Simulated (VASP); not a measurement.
These are r2SCAN meta-GGA with spin-orbit coupling, VASP's PBE PAW potentials (set 64) (plane waves; VASP) values and carry that method's errors.

The input files of a VASP run:

INCAR:
```
SYSTEM = PtS
PREC = Accurate
ENCUT = 400
EDIFF = 1E-6
NELM = 100
ALGO = Normal
LREAL = .FALSE.
LASPH = .TRUE.
ISMEAR = 0
SIGMA = 0.05
METAGGA = R2SCAN
LMIXTAU = .TRUE.
LMAXMIX = 6
LWAVE = .FALSE.
LCHARG = .FALSE.
LSORBIT = .TRUE.
MAGMOM = 0 0 0 0 0 0 0 0 0 0 0 0
GGA_COMPAT = .FALSE.
```

**KPOINTS**
```
Automatic mesh
0
gamma
  6 6 4
```

### POSCAR
```
PtS
1
    3.4942257162     0.0000000000     0.0000000000
    0.0000000000     3.4942257162     0.0000000000
    0.0000000000     0.0000000000     6.1160099357
Pt S
2 2
Direct
  0.5000000000   0.0000000000   0.5000000000
  0.0000000000   0.5000000000   0.0000000000
  0.0000000000   0.0000000000   0.7500000000
  0.0000000000   0.0000000000   0.2500000000
```

File KPOINTS_OPT:
```
k-points along high-symmetry lines
5
Line-mode
Reciprocal
  0.000000   0.000000   0.000000 ! GAMMA
  0.000000   0.500000   0.000000 ! X

  0.000000   0.500000   0.000000 ! X
  0.500000   0.500000   0.000000 ! M

  0.500000   0.500000   0.000000 ! M
  0.000000   0.000000   0.000000 ! GAMMA

  0.000000   0.000000   0.000000 ! GAMMA
  0.000000   0.000000   0.500000 ! Z

  0.000000   0.000000   0.500000 ! Z
  0.000000   0.500000   0.500000 ! R

  0.000000   0.500000   0.500000 ! R
  0.500000   0.500000   0.500000 ! A

  0.500000   0.500000   0.500000 ! A
  0.000000   0.000000   0.500000 ! Z

  0.000000   0.500000   0.000000 ! X
  0.000000   0.500000   0.500000 ! R

  0.500000   0.500000   0.000000 ! M
  0.500000   0.500000   0.500000 ! A
```

POTCAR, in this order: Pt S (PBE.64 set). Program: vasp_ncl.

The run wrote:

OUTCAR:
```
 ion  position               nearest neighbor table
   1  0.500  0.000  0.500-   3 2.32   4 2.32   3 2.32   4 2.32
   2  0.000  0.500  0.000-   3 2.32   4 2.32   3 2.32   4 2.32
   3  0.000  0.000  0.750-   1 2.32   2 2.32   2 2.32   1 2.32
   4  0.000  0.000  0.250-   1 2.32   2 2.32   2 2.32   1 2.32
  LATTYP: Found a simple tetragonal cell.
 ALAT       =     3.4942257162
 C/A-ratio  =     1.7503190785
 Subroutine PRICEL returns:
 Original cell was already a primitive cell.
 Subroutine GETGRP returns: Found 16 space group operations
The static configuration has the point symmetry D_2h.
 The point group associated with its full space group is D_4h.
The dynamic configuration has the point symmetry D_2h.
The overall configuration has the point symmetry D_2h.
 Subroutine INISYM returns: Found 16 space group operations
 Subroutine IBZKPT returns following result:
 Found     30 irreducible k-points:

 Following reciprocal coordinates:
            Coordinates               Weight
  0.000000  0.000000  0.000000      1.000000
  0.166667  0.000000  0.000000      4.000000
  0.333333  0.000000  0.000000      4.000000
  0.500000  0.000000  0.000000      2.000000
  0.166667  0.166667  0.000000      4.000000
  0.333333  0.166667  0.000000      8.000000
  0.500000  0.166667  0.000000      4.000000
  0.333333  0.333333  0.000000      4.000000
  0.500000  0.333333  0.000000      4.000000
  0.500000  0.500000  0.000000      1.000000
  0.000000  0.000000  0.250000      2.000000
  0.166667  0.000000  0.250000      8.000000
  0.333333  0.000000  0.250000      8.000000
  0.500000  0.000000  0.250000      4.000000
  0.166667  0.166667  0.250000      8.000000
  0.333333  0.166667  0.250000     16.000000
  0.500000  0.166667  0.250000      8.000000
  0.333333  0.333333  0.250000      8.000000
  0.500000  0.333333  0.250000      8.000000
...
```

File OSZICAR:
```
       N       E                     dE             d eps       ncg     rms          rms(c)
DAV:   1     0.618554570611E+02    0.61855E+02   -0.13538E+04  2400   0.122E+03
DAV:   2    -0.122008432756E+03   -0.18386E+03   -0.17462E+03  2856   0.268E+02
DAV:   3    -0.131579628583E+03   -0.95712E+01   -0.93550E+01  2856   0.616E+01
DAV:   4    -0.131787055943E+03   -0.20743E+00   -0.20676E+00  2856   0.977E+00
DAV:   5    -0.131792987610E+03   -0.59317E-02   -0.59290E-02  2864   0.153E+00    0.233E+01
DAV:   6    -0.123009203727E+03    0.87838E+01   -0.79143E+00  2520   0.250E+01    0.136E+01
DAV:   7    -0.121390081458E+03    0.16191E+01   -0.11510E+00  2744   0.957E+00    0.759E+00
DAV:   8    -0.121762861782E+03   -0.37278E+00   -0.34554E-01  2576   0.459E+00    0.263E+00
DAV:   9    -0.121699159185E+03    0.63703E-01   -0.62631E-02  2568   0.221E+00    0.717E-01
DAV:  10    -0.121799930365E+03   -0.10077E+00   -0.44136E-02  2536   0.167E+00    0.224E-01
DAV:  11    -0.121809932483E+03   -0.10002E-01   -0.37443E-03  2752   0.449E-01    0.220E-01
DAV:  12    -0.121805579220E+03    0.43533E-02   -0.99578E-04  2648   0.220E-01    0.176E-01
DAV:  13    -0.121811331460E+03   -0.57522E-02   -0.16709E-03  2440   0.360E-01    0.112E-01
DAV:  14    -0.121811353745E+03   -0.22286E-04   -0.64333E-04  2808   0.154E-01    0.137E-01
DAV:  15    -0.121811157604E+03    0.19614E-03   -0.36371E-04  2640   0.146E-01    0.507E-02
DAV:  16    -0.121811375611E+03   -0.21801E-03   -0.18781E-04  2464   0.126E-01    0.305E-02
DAV:  17    -0.121811387791E+03   -0.12180E-04   -0.30505E-05  2648   0.359E-02    0.813E-03
DAV:  18    -0.121811388029E+03   -0.23887E-06   -0.73075E-07  1688   0.695E-03
   1 F= -.12181139E+03 E0= -.12181139E+03  d E =-.254069E-11  mag=    -0.0000    -0.0000     0.0000
       N       E                     dE             ncg
       N       E                     dE             ncg
```

File OUTCAR:
```
------------------------ aborting loop because EDIFF is reached ----------------------------------------
  FORCE on cell =-STRESS in cart. coord.  units (eV):
  Direction    XX          YY          ZZ          XY          YZ          ZX
  --------------------------------------------------------------------------------------
  Total        0.0731167      0.0731167      0.0619210      0.0000000      0.0000000      0.0000000
  in kB        1.5687615      1.5687615      1.3285521      0.0000000      0.0000000      0.0000000
  external PRESSURE =       1.4886917 kB  Pullay stress =       0.0000000 kB
  volume of cell :       74.67
      direct lattice vectors                 reciprocal lattice vectors
     3.494225716  0.000000000  0.000000000     0.286186435  0.000000000  0.000000000
     0.000000000  3.494225716  0.000000000     0.000000000  0.286186435  0.000000000
     0.000000000  0.000000000  6.116009936     0.000000000  0.000000000  0.163505294
 POSITION                                       TOTAL-FORCE (eV/Angst)
 -----------------------------------------------------------------------------------
      1.74711      0.00000      3.05800        -0.000000      0.000000      0.000000
      0.00000      1.74711      0.00000        -0.000000      0.000000      0.000000
      0.00000      0.00000      4.58701         0.000000     -0.000000     -0.000000
      0.00000      0.00000      1.52900        -0.000000      0.000000      0.000000
 -----------------------------------------------------------------------------------
    total drift:                                0.000000      0.000000     -0.000000
  FREE ENERGIE OF THE ION-ELECTRON SYSTEM (eV)
  ---------------------------------------------------
  free  energy   TOTEN  =      -121.8113880294 eV

  energy  without entropy=     -121.8113880294  energy(sigma->0) =     -121.81138803

 Ion:    1  E_soc:     -0.6435007

 Ion:    2  E_soc:     -0.6435007

 Ion:    3  E_soc:     -0.0006644

 Ion:    4  E_soc:     -0.0006644
```
(Selected blocks of OUTCAR.)

The structure comes from a computed database's PtS entry (P4_2/mmc), a phase known from measurement. It was relaxed first.
